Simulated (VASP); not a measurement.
```
CELL_PARAMETERS angstrom
      0.00000     1.92853     1.88478
      1.87174     0.00000     1.88478
      1.87174     1.92853     0.00000
ATOMIC_POSITIONS crystal
  Rh 0.00000 0.00000 0.00000
```

The base run (VASP): PBE GGA, plane waves, VASP's PBE PAW potentials (set 64). Run with 400 eV cut-off, 15×15×15 Γ-centred mesh, first-order Methfessel-Paxton smearing of 0.10 eV, potentials Rh_pv.

One setting is varied; ΔE counts from the most expensive setting. The base run took about 70 core-seconds. Costs are core time on shared hosts, one run each; read them as rough ratios.

Pressures at a finite cut-off, here 400 eV, hold a Pulay part, which wasn't tested here.

```csv
setting,cost over the base run,electronic steps,ΔE (meV/atom),pressure (GPa)
"KGAMMA = .FALSE., KSPACING = 0.6, KPOINTS file removed",about 1/5,11,150.4,10.16
"KGAMMA = .FALSE., KSPACING = 0.8, KPOINTS file removed",about 1/5,11,29.5,8.15
"KGAMMA = .TRUE., KSPACING = 0.5, KPOINTS file removed",about 1/4,11,85.9,9.14
"KGAMMA = .TRUE., KSPACING = 0.35, KPOINTS file removed",about 1/3,11,8.6,7.69
"KGAMMA = .TRUE., KSPACING = 0.25, KPOINTS file removed",within a factor of 2,11,-3.5,7.42
base run,reference,11,0.0,7.58
```

Left out are runs that failed, have no time on record or changed the cell.

The compound is Rh in the fcc structure. The cell was not relaxed at this level, it is distorted from the ideal structure.
